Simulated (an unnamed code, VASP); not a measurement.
**AgCl: VASP beside the unnamed code**

One calculation is typed for both programs; each brings its own data sets. How far apart do they land? Of the first pair: The structure shown is the end of the unnamed-code relaxation below.

Program: the unnamed code. Level of theory: plane waves, with VASP 6.6.1 beside it; LDA. Results are calculated unless marked as measured.

### Step 1. The structure

The cell holds 4 atoms: 2 Ag and 2 Cl. Its edges and angles: a = 3.502 Å, b = 3.502 Å, c = 31.139 Å, α = 90.0°, β = 90.0°, γ = 90.0°. Vacuum lies along c. The height across the vacuum is the one that the program set for its solve, not the one typed.

As a file:

```cif
data_structure
_symmetry_space_group_name_H-M 'P 1'
_symmetry_Int_Tables_number 1
_cell_length_a 3.5023
_cell_length_b 3.5023
_cell_length_c 31.1389
_cell_angle_alpha 90.000
_cell_angle_beta 90.000
_cell_angle_gamma 90.000
_cell_volume 381.96
loop_
_atom_site_label
_atom_site_type_symbol
_atom_site_fract_x
_atom_site_fract_y
_atom_site_fract_z
_atom_site_occupancy
Ag1 Ag 0.00000 0.00000 0.22859 1
Ag2 Ag 0.50000 0.50000 0.27801 1
Cl3 Cl 0.50000 0.50000 0.19435 1
Cl4 Cl 0.00000 0.00000 0.31225 1
```

### Step 2. The unnamed code: relaxation, LDA

The unnamed code runs on its PAW soft_1 files.

This run makes the geometry at which the two programs are then compared.

input.yaml reads:

```yaml
crystal:
  lattice:
    - [2.4773748537, 2.4773748537, 0.0]
    - [-2.4773748537, 2.4773748537, 0.0]
    - [0.0, 0.0, 29.3500236]
  atoms:
    - { symbol: Ag, position: [0.0, 0.0, 0.2425134028] }
    - { symbol: Ag, position: [0.5, 0.5, 0.2949648703] }
    - { symbol: Cl, position: [0.5, 0.5, 0.2062275419] }
    - { symbol: Cl, position: [0.0, 0.0, 0.3312507312] }
  periodic: [true, true, false]
kpoints:
  mp_grid: { grid: [8, 8, 1] }
hamiltonian:
  xc: lda
  pseudopotentials: { kind: paw, paw: { folder: soft_1 }, xc_functional: pbe }
scf:
  occupations: { method: fixed }
output:
  forces: true
  stress: true
  eigenvalues: true
  write_density: true
  write_potential: true
  elf: true
  volumetric_format: npy
relax:
  adjacent_minimum: "off"
  f_tol: 0.001
  max_steps: 60
  cell: { stress_2d_tol: 0.002 }
```

On the command line:

```sh
$ dft run input.yaml --threads 8 --pin off --max-ram 16384MiB --backend cpu --events-out ev --progress --plain --runs-dir out
```

Numbers of over 12 decimals in the logs are rounded to 6 here.

The log of the run:

```text
Warning: crystal.periodic: the lattice vector that does not repeat stood 0.000° off the slab's normal, 29.350 Å along it as the deck builds it. The run solves the slab on a vector along the normal, 31.139 Å long, with every atom where it was (on the deck's vector they left 25.68 Å outside them, and the widest stretch free of ions among them is 1.54 Å). A fractional position that the run reports is one of the run's ce [...]
crystal.periodic: the lattice vector that does not repeat stood 0.000° off the slab's normal, 29.350 Å along it as the deck builds it. The run solves the slab on a vector along the normal, 31.139 Å long, with every atom where it was (on the deck's vector they left 25.68 Å outside them, and the widest stretch free of ions among them is 1.54 Å). A fractional position that the run reports is one of the run's cell, which [...]
Engine: dft, aarch64-unknown-linux-gnu
Pseudopotentials: kind: paw
Pseudopotential: Ag, paw, valence charge 19, recommended cutoff 420 eV (normal), soft_1/Ag.paw
Pseudopotential: Cl, paw, valence charge 7, recommended cutoff 420 eV (normal), soft_1/Cl.paw
Functional definition: SPW92
  exchange = slater_x
  correlation = pw_c
Crystal: 4 atoms, lattice volume = 382.223 Å³
Basis set: ecut = 420 eV, 7429 PW (Γ)
Bands: 32, of which v1, the nominal top of the filled ones, is band 26 counted from 1 (25 counted from 0)
Symmetry: 16 space group operations
Space group: P4/nmm (ITA 129), of the structure as read, at distance tolerance 7.3e-5 Å
k-points: 15 of 64
Non-local potential: Ag, projectors of the file, l = 0: 3, l = 1: 2, l = 2: 2, l = 3: 1
Non-local potential: Cl, projectors of the file, l = 0: 2, l = 1: 2, l = 2: 1
PAW form: soft (Blöchl's): semilocal exchange-correlation on the pseudo side does not see the compensation charge
PAW frozen core: Ag, regenerated for the run's functional, and the local potential with it (the file was generated under x = pbe(κ = 0.804, μ = 0.219515), c = pbe(β = 0.066725))
PAW frozen core: Cl, regenerated for the run's functional, and the local potential with it (the file was generated under x = pbe(κ = 0.804, μ = 0.219515), c = pbe(β = 0.066725))
PAW one-centre angular grid: Ag, 590 points (default); XC on 64 Gauss nodes
PAW one-centre angular grid: Cl, 110 points (default); XC on 64 Gauss nodes
Initial density: superposition of atomic densities (neutral atoms: chi_scale 0, normalization atom)
Initial wavefunctions: pseudopotential atomic-orbital guess
Functional: x = slater, c = lda
SCF iter   1: F=—  HF=-17006.234809 eV  |F-HF|=—  |Δ(HF+E_count)|=         —  Δρ=1.84e-2  dr2=2.29e0  ethr=3.10e-3  ⟨swp⟩=7.2  Hψ=2615  notcnv=0  defer=60
[...]
Initial wavefunctions: pseudopotential atomic-orbital guess (no wavefunctions were taken with the density)
iter 1 solved again at ethr=1.53e-6 eV; its pass at ethr=3.10e-3 eV (dr2=7.95e-4 eV) is discarded
SCF iter   1: F=—  HF=-17005.591575 eV  |F-HF|=—  |Δ(HF+E_count)|=         —  Δρ=3.63e-6  dr2=4.47e-8  ethr=1.53e-6  ⟨swp⟩=5.3  Hψ=4420  notcnv=0  defer=60
eigensolver tolerance schedule: the retry pair's looser diagonalisation over-reported the residual by 17786.34 of it (diagonalisation noise at an unbounded share of the residual, at the tolerance the schedule requests for it); recorded, not acted on — ethr = c·dr2/N_el stays at c = 1.0e-1
preconditioner: auto → Resta (q_TF=auto, 1.957 Å⁻¹)  ε∞=2.2  [insulator: Δε(μ)=1.385 eV  Ē_g=10.348 eV  n_scr=46 (ndim 8)  ℏωp=11.4 eV  f_vac=0.779  ε∞_Penn≈2.2  vacuum switching on, ρ_ref=7.8e-3 e/Å³]
SCF iter   2: F=—  HF=-17005.591684 eV  |F-HF|=—  |Δ(HF+E_count)|=   1.09e-4  Δρ=2.55e-6  dr2=2.98e-8  ethr=8.60e-11  ⟨swp⟩=6.5  Hψ=2065  notcnv=0  defer=60
SCF iter   3: F=—  HF=-17005.591684 eV  |F-HF|=—  |Δ(HF+E_count)|=   7.41e-9  Δρ=1.51e-6  dr2=8.95e-9  ethr=5.74e-11  ⟨swp⟩=1.9  Hψ=613  notcnv=0  defer=60
SCF iter   4: F=—  HF=-17005.591684 eV  |F-HF|=—  |Δ(HF+E_count)|=   2.17e-9  Δρ=7.92e-7  dr2=2.06e-9  ethr=1.72e-11  ⟨swp⟩=2.5  Hψ=753  notcnv=0  defer=60
SCF iter   5: F=—  HF=-17005.591684 eV  |F-HF|=—  |Δ(HF+E_count)|=  4.87e-10  Δρ=3.14e-7  dr2=4.04e-10  ethr=3.96e-12  ⟨swp⟩=2.7  Hψ=806  notcnv=0  defer=60
SCF iter   6: F=—  HF=-17005.591684 eV  |F-HF|=—  |Δ(HF+E_count)|=  2.91e-11  Δρ=1.50e-7  dr2=8.28e-11  ethr=7.77e-13 (applied; sched 1.00e-12)  ⟨swp⟩=2.7  Hψ=734  notcnv=0  defer=60
SCF iter   7: F=—  HF=-17005.591684 eV  |F-HF|=—  |Δ(HF+E_count)|=  8.73e-11  Δρ=1.04e-7  dr2=3.85e-11  ethr=1.59e-13 (applied; sched 1.00e-12)  ⟨swp⟩=2.3  Hψ=724  notcnv=0  defer=60
SCF iter   8: F=—  HF=-17005.591684 eV  |F-HF|=—  |Δ(HF+E_count)|=  8.37e-11  Δρ=5.67e-8  dr2=1.09e-11  ethr=7.40e-14 (applied; sched 1.00e-12)  ⟨swp⟩=2.4  Hψ=692  notcnv=0  defer=60
SCF iter   9: F=—  HF=-17005.591684 eV  |F-HF|=—  |Δ(HF+E_count)|=  7.64e-11  Δρ=2.97e-8  dr2=3.26e-12  ethr=2.10e-14 (applied; sched 1.00e-12)  ⟨swp⟩=2.7  Hψ=808  notcnv=0  defer=60
SCF iter  10: F=-17005.591684 eV  HF=-17005.591684 eV  |F-HF|=9.46e-11  |Δ(HF+E_count)|=  1.46e-11  Δρ=2.76e-9  dr2=2.09e-14  ethr=1.00e-12  ⟨swp⟩=26.4  Hψ=5062  notcnv=0
SCF 5 converged in 10 iterations: F = -17005.591684 eV  dr2 = 2.09e-14
relax step   5: F+E_penalty+E_count = -17005.59168413 eV  Δ(F+E_penalty+E_count) = +1.201e-5 eV  max|allowed force component| = 2.081e-4 eV/Å  Δτ_max = 0.0000 Å  P = -0.000 N/m  Ω = 381.956 Å³  fix = [c, alpha, beta]  reactions: c -0.000 N/m  stress off target by 4.23e-4 N/m on what of the cell is left free  SCF on the basis re-selected at this cell (its energy is not comparable with the rows above)  (10 SCF iters)
basis re-selected at this cell: Δ(F+E_penalty+E_count) = +1.201e-5 eV, ΔP = +0.000 N/m vs the last step (what re-selecting the basis moved, of the pressure what is left beyond the Pulay correction that the steps carried, after the strain that the cell walked since its last selection, with what the two solves' SCF thresholds leave and, on support functions, any second-order correction that the steps lacked; it is no m [...]
WARN: The output density's exchange-correlation potential varies sharply where the density is thin. Do not read a vacuum level from v_tot or v_xc, or from such a field of the output density. On a cell that repeats whose density bears no net charge and no dipole along the vacuum's axis use v_es (v_loc + v_h of the components); under efield.dipole_correction with no amplitude use v_es + v_field, which holds any externa [...]
SCF converged after 10 iterations
Free energy (F): -17005.591684 eV
Harris-Foulkes:  -17005.591684 eV  (|F-HF|=9.46e-11)
Internal energy: -17005.591684 eV  (E = F + TS)
E sigma→0 (E₀):  -17005.591684 eV
Fermi energy:    -6.833519 eV
--- Per-component energies (eV) ---
  E_band       = -1498.479400
  E_kinetic    = 1242.937353
  E_local      = -132190.631451  (includes V_loc(G=0)·N_el)
  E_nonlocal   = 147.529794
  E_hartree    = 65474.813552
  E_xc         = -526.121195
  E_vxc        = -630.894711  (∫ρ·V_xc dr)
  E_paw        = -8901.008101  (= ΣΔE_a)
  E_vpaw       = -1017.048438  (= ΣTr[D̂ρ^β])
  E_aug_tail   = 0.000938  (compensation charges beyond the density's cutoff)
  E_ewald      = 57745.056828
  E_core_change = 1.830600  (= ΣΔE_core)
  E_smearing   = -0.000000  (= −TS)
  E_closure    = -0.000000  (closes the sum)
  Σ components = -17005.591684   (vs F -17005.591684, Δ=0.00e0)
--- Forces (eV/Å), atoms counted from 1 ---
  atom   1  Ag    -0.00000000     0.00000000     0.00001107
  atom   2  Ag    -0.00000000     0.00000000    -0.00001107
  atom   3  Cl     0.00000000    -0.00000000    -0.00020807
  atom   4  Cl    -0.00000000     0.00000000     0.00020807
  max |Σ_I F_I| component: 5.42e-20 eV/Å
--- 2D stress c σ (N/m, compression-positive) ---
       -0.000423      -0.000000       0.000000
       -0.000000      -0.000423       0.000000
        0.000000       0.000000       0.000000
  P = ½ c Tr σ = -0.0004 N/m
--- Band table (eV; the first three rows and the last of 15) ---
  k-point 0: bands = [... 22 lower, -8.5959, -7.2037, -7.0934, -7.0934, -5.4490, -3.1140, -0.5680 (-0.5682°), -0.3219 (-0.3275°), ... 2 higher]
  k-point 1: bands = [... 22 lower, -7.8389, -7.4784, -7.2615, -7.1401, -5.1215, -2.5099, -0.2757 (-0.2769°), -0.2254 (-0.2283°), ... 2 higher]
  k-point 2: bands = [... 22 lower, -8.1687, -7.4610, -7.2082, -7.1789, -4.4962, -1.2715, -0.5372 (-0.5372°), 0.2310 (0.2297°), ... 2 higher]
  k-point 14: bands = [... 22 lower, -7.2275, -7.2275, -7.1486, -7.1486, -3.4569, -3.4569, -1.1762, -1.1762, ... 2 higher]
  ° read free of the cell's end (the report's vacuum.weakly_bound_levels)
--- Relaxed structure (4 steps of the walk, 3 accepted, 1 SCFs on fresh bases) ---
  F+E_penalty+E_count = -17005.59168413 eV   max|allowed force component| = 2.081e-4 eV/Å   (the final SCF, on the basis selected at the relaxed cell)
  cell:  # Å, volume = 381.9565 Å³
    - [2.476513, 2.476513, 0.0]
    - [-2.476513, 2.476513, 0.0]
    - [0.0, 0.0, 31.138867]
  atoms:
    - { symbol: Ag, position: [0, 0, 0.228591] }
    - { symbol: Ag, position: [0.5, 0.5, 0.278011] }
    - { symbol: Cl, position: [0.5, 0.5, 0.194348] }
    - { symbol: Cl, position: [0, 0, 0.312254] }
```

Run time: 11 s. Hardware: 8 threads of Arm Neoverse V1, shared host; peak memory 0.99 GiB.

### Step 3. VASP: single point, LDA, relaxed cell, pair 1

The same cell, functional (in two slightly different forms) and mesh now go to VASP, with its own data sets.

Lines of VASP's logs that name or quote its potential files are left out.

INCAR reads:

```
SYSTEM = AgCl
PREC = Accurate
ENCUT = 400
EDIFF = 1E-06
NELM = 120
ISMEAR = 0
SIGMA = 0.01
LREAL = .FALSE.
ALGO = Normal
GGA = CA
NBANDS = 24
LASPH = .TRUE.
LORBIT = 11
LWAVE = .FALSE.
LCHARG = .FALSE.
ISIF = 2
LDIPOL = .TRUE.
IDIPOL = 3
DIPOL = 0.5 0.5 0.253
LVHAR = .TRUE.
GGA_COMPAT = .FALSE.
EFERMI = MIDGAP
NELMDL = -8
KPAR = 2
```

POSCAR reads:

```
AgCl
1.0
    2.4765125079      2.4765125079      0.0000000000
   -2.4765125079      2.4765125079      0.0000000000
    0.0000000000      0.0000000000     31.1388671130
Ag Cl
2 2
Direct
    0.0000000000      0.0000000000      0.2285908100
    0.5000000000      0.5000000000      0.2780107932
    0.5000000000      0.5000000000      0.1943477876
    0.0000000000      0.0000000000      0.3122538156
```

KPOINTS reads:

```
Automatic mesh
0
Gamma
8 8 1
0 0 0
```

PAW data sets: Ag and Cl (LDA family, release 64).

On the command line:

```sh
$ mpirun -np 2 vasp_std
```

The log of the run:

```text
[banner, memory and clock lines left out]
running    2 mpi-ranks, on    1 nodes
 distrk:  each k-point on    1 cores,    2 groups
 distr:  one band on    1 cores,    1 groups

 POSCAR found type information on POSCAR AgCl
 POSCAR found :  2 types and       4 ions
 LDA part: xc-table for (Slater(with rela. corr.)+CA(PZ))
 , standard interpolation
 POSCAR, INCAR and KPOINTS ok, starting setup
 FFT: planning ... GRIDC
 FFT: planning ... GRID_SOFT
 FFT: planning ... GRID
 WAVECAR not read
 entering main loop
       N       E                     dE             d eps       ncg     rms          rms(c)
DAV:   1     0.273373548700E+03    0.27337E+03   -0.11315E+04   720   0.912E+02
DAV:   2     0.160174994642E+02   -0.25736E+03   -0.24827E+03  1056   0.212E+02
DAV:   3    -0.130536219324E+02   -0.29071E+02   -0.28809E+02   784   0.788E+01
DAV:   4    -0.137857001232E+02   -0.73208E+00   -0.72953E+00   912   0.149E+01
DAV:   5    -0.138002701461E+02   -0.14570E-01   -0.14569E-01   888   0.220E+00
DAV:   6    -0.138007681352E+02   -0.49799E-03   -0.49797E-03   912   0.409E-01
DAV:   7    -0.138007891783E+02   -0.21043E-04   -0.21043E-04   880   0.831E-02
DAV:   8    -0.138007901876E+02   -0.10093E-05   -0.10092E-05   912   0.181E-02    0.112E+01
DAV:   9    -0.132335656675E+02    0.56722E+00   -0.17263E+00  1000   0.152E+01    0.834E+00
DAV:  10    -0.132408950725E+02   -0.73294E-02   -0.55166E-01   840   0.410E+00    0.229E+00
DAV:  11    -0.132279763110E+02    0.12919E-01   -0.31911E-02   864   0.147E+00    0.443E-01
DAV:  12    -0.132273719377E+02    0.60437E-03   -0.10998E-02   904   0.891E-01    0.764E-02
DAV:  13    -0.132273953424E+02   -0.23405E-04   -0.28847E-04   848   0.147E-01    0.454E-02
DAV:  14    -0.132274502922E+02   -0.54950E-04   -0.44644E-05   856   0.468E-02    0.230E-02
DAV:  15    -0.132274967161E+02   -0.46424E-04   -0.82447E-06   912   0.306E-02    0.470E-03
DAV:  16    -0.132275399239E+02   -0.43208E-04   -0.38589E-06   872   0.139E-02    0.458E-03
DAV:  17    -0.132275541816E+02   -0.14258E-04   -0.64302E-07   672   0.606E-03    0.140E-03
DAV:  18    -0.132276046681E+02   -0.50487E-04   -0.43848E-06   800   0.706E-03    0.838E-04
DAV:  19    -0.132276157146E+02   -0.11047E-04   -0.45859E-07   680   0.273E-03    0.750E-04
DAV:  20    -0.132276218068E+02   -0.60921E-05   -0.23400E-07   616   0.165E-03    0.241E-04
DAV:  21    -0.132276243016E+02   -0.24949E-05   -0.79470E-08   632   0.100E-03    0.359E-04
DAV:  22    -0.132276248693E+02   -0.56768E-06   -0.11980E-08   656   0.622E-04
   1 F= -.13227625E+02 E0= -.13227625E+02  d E =0.000000E+00
```

OUTCAR, selected parts (step 3):

```text
ion  position               nearest neighbor table
   1  0.000  0.000  0.229-   4 2.61   3 2.70   3 2.70   3 2.70   3 2.70   2 2.92   2 2.92   2 2.92
                             2 2.92
   2  0.500  0.500  0.278-   3 2.61   4 2.70   4 2.70   4 2.70   4 2.70   1 2.92   1 2.92   1 2.92
                             1 2.92
   3  0.500  0.500  0.194-   2 2.61   1 2.70   1 2.70   1 2.70   1 2.70
   4  0.000  0.000  0.312-   1 2.61   2 2.70   2 2.70   2 2.70   2 2.70

  LATTYP: Found a simple tetragonal cell.
 ALAT       =     3.5023175761
 C/A-ratio  =     8.8909319149

 Subroutine GETGRP returns: Found 16 space group operations
 (whereof  8 operations were pure point group operations)

The static configuration has the point symmetry C_4v.
 The point group associated with its full space group is D_4h.

 Found     15 irreducible k-points:

   k-points           NKPTS =     15   k-points in BZ     NKDIM =     15   number of bands    NBANDS=     24

   dimension x,y,z NGX =    24 NGY =   24 NGZ =  210
   dimension x,y,z NGXF=    48 NGYF=   48 NGZF=  420

   ENCUT  =  400.0 eV  29.40 Ry    5.42 a.u.   5.71  5.71 50.78*2*pi/ulx,y,z

   NELECT =      36.0000    total number of electrons

 k-points in reciprocal lattice and weights: Automatic mesh
   0.00000000  0.00000000  0.00000000       0.016
   0.12500000  0.00000000  0.00000000       0.062
   0.25000000  0.00000000  0.00000000       0.062
   0.37500000  0.00000000  0.00000000       0.062
   0.50000000  0.00000000  0.00000000       0.031
   0.12500000  0.12500000  0.00000000       0.062
   0.25000000  0.12500000  0.00000000       0.125
   0.37500000  0.12500000  0.00000000       0.125
   0.50000000  0.12500000  0.00000000       0.062
[...]
0.50000000  0.37500000  0.00000000       0.062
   0.50000000  0.50000000  0.00000000       0.016

 dipolmoment           0.000000      0.000000      0.000004 electrons x Angstroem

 average (electrostatic) potential at core
       1 -82.0807       2 -82.0807       3-103.3134       4-103.3134

 E-fermi :  -3.9030

 k-point     1 :       0.0000    0.0000    0.0000
  band No.  band energies     occupation
    ...
     14      -6.3657      2.00000
     15      -6.3657      2.00000
     16      -4.9758      2.00000
     17      -4.8653      2.00000
     18      -4.8653      2.00000
     19      -3.2009      0.00000
     20      -0.8525      0.00000
     21       1.6858      0.00000
     22       1.9294      0.00000
     23       2.0708      0.00000
    ...

 k-point     2 :       0.1250    0.0000    0.0000
  band No.  band energies     occupation
    ...
     14      -6.7349      2.00000
     15      -5.6127      2.00000
     16      -5.2506      2.00000
     17      -5.0339      2.00000
     18      -4.9118      2.00000
     19      -2.8748      0.00000
     20      -0.2500      0.00000
     21       1.9705      0.00000
     22       2.0285      0.00000
     23       2.3392      0.00000
    ...

 k-point     3 :       0.2500    0.0000    0.0000
  band No.  band energies     occupation
    ...
     14      -6.6790      2.00000
     15      -5.9432      2.00000
     16      -5.2342      2.00000
     17      -4.9793      2.00000
     18      -4.9515      2.00000
     19      -2.2501      0.00000
     20       0.9842      0.00000
     21       1.7265      0.00000
     22       2.4749      0.00000
     23       2.9743      0.00000
    ...

  Total       -0.1039063     -0.1039063     -0.1395722      0.0000000      0.0000000      0.0000000
  in kB       -0.4358514     -0.4358514     -0.5854580      0.0000000      0.0000000      0.0000000
  external PRESSURE =      -0.4857203 kB  Pullay stress =       0.0000000 kB

  energy-cutoff  :      400.00
  volume of cell :      381.96
      direct lattice vectors                 reciprocal lattice vectors
     2.476512508  2.476512508  0.000000000     0.201896820  0.201896820  0.000000000
    -2.476512508  2.476512508  0.000000000    -0.201896820  0.201896820  0.000000000
     0.000000000  0.000000000 31.138867113     0.000000000  0.000000000  0.032114206

 POSITION                                       TOTAL-FORCE (eV/Angst)
 -----------------------------------------------------------------------------------
      0.00000      0.00000      7.11806         0.000000      0.000000     -0.005773
      0.00000      2.47651      8.65694        -0.000000     -0.000000      0.005773
      0.00000      2.47651      6.05177         0.000000     -0.000000      0.005056
      0.00000      0.00000      9.72323        -0.000000      0.000000     -0.005056
 -----------------------------------------------------------------------------------
    total drift:                                0.000000     -0.000000      0.000109

  FREE ENERGIE OF THE ION-ELECTRON SYSTEM (eV)
  ---------------------------------------------------
  free  energy   TOTEN  =       -13.2276248693 eV

  energy  without entropy=      -13.2276248693  energy(sigma->0) =      -13.22762487

 vacuum level on the upper side and lower side of the slab         2.235         2.235

 total charge
# of ion       s       p       d       tot
------------------------------------------
    1        0.264   0.235   9.309   9.808
    2        0.264   0.235   9.309   9.808
    3        1.603   3.436   0.000   5.039
    4        1.603   3.436   0.000   5.039
--------------------------------------------------
tot          3.734   7.342  18.619  29.695

[... 3 further parts left out ...]
```

The run ends at a pressure of -0.05 GPa, with forces up to 0.0058 eV/Å.

### Step 4. Comparison

Known differences besides the potentials themselves: the two LDA forms differ slightly; fixed occupations in the unnamed code, narrow Gaussian smearing in VASP; the unnamed code cuts the interaction across the vacuum, VASP repeats the sheet with a dipole correction (LDIPOL); the data sets hold 52 valence electrons in the unnamed code (on its PAW soft_1 files) and 36 in VASP; the cutoff is 420 eV in the unnamed code and 400 eV in VASP; VASP's log shows a relativistic correction to its local exchange, the unnamed code's none. Total energies have different zeros and are not compared.

Compared:

```
              quantity  unnamed  VASP  difference
gap on the k mesh (eV)   1.385  1.404      -0.020
```

The largest component of a force difference here is 6 meV/Å. A gap on the mesh is an upper bound, since the band edges may lie between its points. Where the cell holds vacuum, a pressure given here is an average over it and none of the material.

[end of part 1 of 2]

[Lines on the potential files, build, host, timing and source positions are cut from VASP's logs without a mark.]

[Logs are printed without paths, hosts, clocks, repeated set-up lines and the standing remarks that a program may print on its own settings, such as how far it seeks lower states.]

[Hosts, paths, dates, database ids (printed as entryN), source tags and the programs' standing remarks are cut or masked in the printed files.]

[VASP runs that did not converge can be left out without a line of their own.]
